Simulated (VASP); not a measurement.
HgPd2I4 (a cell with a defect), 7 atoms in the cell. The cell holds a defect, 7 atoms: a = 6.103 Å, b = 6.110 Å, c = 7.597 Å, α = 66.64°, β = 66.30°, γ = 90.93°. The cell was built by a generator and needn't be a form met in nature.

```yaml
Program: VASP 6.6.1
Task: molecular dynamics
Functional: PBE
Potentials_or_basis: VASP PAW PBE potentials, release 64 (I, Pd, Hg)
Cutoff: 520 eV
k_mesh: 3 × 3 × 3
Occupations: fermi-dirac, width 0.05 eV
Spin: no spin polarisation
Dipole_correction: no
Further_INCAR_settings: ALGO = Fast; EDIFF = 1e-05; ISYM = 0; IBRION = 0; POTIM = 1.0; NSW = 30
```

Potentials or basis: VASP PAW PBE potentials, release 64 (I, Pd, Hg).

Run with:

```sh
$ cat potpaw_PBE.64/I/POTCAR potpaw_PBE.64/Pd/POTCAR potpaw_PBE.64/Hg/POTCAR > POTCAR
$ mpirun -np 1 vasp_std > vasp.out
```

Hardware: 1 thread of Intel(R) Xeon(R) 6975P-C (Granite Rapids), with other jobs on the host.

Question: How long does it take, and how much memory?

Answer: Run time: 11 min on 1 thread of Intel(R) Xeon(R) 6975P-C (Granite Rapids), with other jobs on the host, peak memory 0.54 GiB. Counts: scf iterations 131, k points 14, ion steps 30.
